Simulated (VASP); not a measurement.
O vacancy (on the site with six La neighbours) in a 90-atom supercell of La2O3 (space group P-3m1). The numbers are results of HSE06 screened hybrid, VASP's PBE PAW potentials (set 64) (plane waves; VASP 6.6.1), not measurements. Settings: PREC = Normal, LREAL = Auto, EDIFF = 1E-5, 400 eV cut-off, 1×1×1 Γ-centred mesh, Gaussian smearing of 0.050 eV, potentials La O.

The supercell is sampled at Γ alone, which is coarse: total energies, pressure and levels can be off, energies of defects by several tenths of an eV.

The cell is small, and no image-charge or alignment corrections are applied, so charged states are rough. Cells without a magnetic element ran without spin where the electron count is even or the host is a metal, so triplet states are missed. The geometries are those relaxed with PBE.

```tsv
charge q	E(defect, q) − E(host) (eV)
+2	-3.970
+1	4.227
0	13.226
-1	23.126
```

In the host supercell the valence-band maximum lies at 4.833 eV and the gap is 5.37 eV.

With the elements' solids or diatomic molecules as reservoirs (μ(O) = -7.001 eV), what is the formation energy of the neutral defect?

E_f = 13.226 + (-7.001) = 6.23 eV.

Where do the levels between neighbouring charge states lie, counted from the valence-band maximum?

With ε(q/q−1) = E(q−1) − E(q) − E_VBM: ε(+2/+1) = 3.36 eV, inside the gap; ε(+1/0) = 4.17 eV, inside the gap; ε(0/-1) = 5.07 eV, inside the gap by this count. In the -1 cell, though, the added electron is spread almost evenly over the La atoms, like a conduction-band electron, so the last value is no sign of a level bound to the vacancy. Further states are not part of this set, so this doesn't settle which are stable.

Runs of the series that failed, ran out of time, didn't relax or are held back are left out.

The cell's shape comes from a PBE relaxation. The +1 and -1 states ran with spin and one unpaired electron, the +2 and neutral states without spin.
